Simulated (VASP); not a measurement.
VASP runs on TaC (space group Fm-3m) share one base input (PBE GGA, plane waves, VASP's PBE PAW potentials (set 64)) and change the settings named in each case.

POSCAR:
```
TaC
1
    0.0000000000     2.2339000000     2.2339000000
    2.2339000000     0.0000000000     2.2339000000
    2.2339000000     2.2339000000     0.0000000000
Ta C
1 1
Direct
  0.0000000000   0.0000000000   0.0000000000
  0.5000000000   0.5000000000   0.5000000000
```

### INCAR
```
SYSTEM=TaC
PREC=Accurate; ENCUT=400; LREAL=.False.
LASPH=.True.
EDIFF=1E-6; NELM=100; ALGO=Normal
LMAXMIX=6
ISMEAR=0; SIGMA=0.05
GGA=PE
ISIF=2
LWAVE=.False.; LCHARG=.False.
```

**KPOINTS**
```
K-points
0
gamma
  9 9 9
```

POTCAR, in this order: Ta_pv C (PBE.64 set). Program: vasp_std.

```json
[
 {"change": "base run", "E(σ→0) (eV/atom)": "-11.0972", "pressure (GPa)": "1.58", "−TS (eV)": "-0.0017"},
 {"change": "GGA = PS", "E(σ→0) (eV/atom)": "-11.7536", "pressure (GPa)": "-6.30", "−TS (eV)": "-0.0021"},
 {"change": "GGA_COMPAT = .FALSE., LNONCOLLINEAR = .TRUE., LSORBIT = .TRUE., MAGMOM = 0.0 0.0 0.0 0.0 0.0 0.0, program vasp_ncl", "E(σ→0) (eV/atom)": "___", "pressure (GPa)": "___", "−TS (eV)": "___"},
 {"change": "KPOINTS 2×2×2 Γ-centred mesh", "E(σ→0) (eV/atom)": "-10.3750", "pressure (GPa)": "11.74", "−TS (eV)": "-0.0096"}
]
```

Q: What belongs in the gaps?

A: 
- GGA_COMPAT = .FALSE., LNONCOLLINEAR = .TRUE., LSORBIT = .TRUE., MAGMOM = 0.0 0.0 0.0 0.0 0.0 0.0, program vasp_ncl, E(σ→0) (eV/atom): -11.4234
- GGA_COMPAT = .FALSE., LNONCOLLINEAR = .TRUE., LSORBIT = .TRUE., MAGMOM = 0.0 0.0 0.0 0.0 0.0 0.0, program vasp_ncl, pressure (GPa): 1.93
- GGA_COMPAT = .FALSE., LNONCOLLINEAR = .TRUE., LSORBIT = .TRUE., MAGMOM = 0.0 0.0 0.0 0.0 0.0 0.0, program vasp_ncl, −TS (eV): -0.0022

Energies of different potentials or functionals have different zeros.  Unless said otherwise, spin-orbit coupling is left out, though it shifts the bands of the heavy elements here. At this cut-off the pressure may carry a Pulay error.

The structure comes from a computed database's TaC entry (Fm-3m); how it stands against other phases isn't given here. The cell was not relaxed at this level. The electron count is odd and the run is not spin-polarised, which forces a metal.
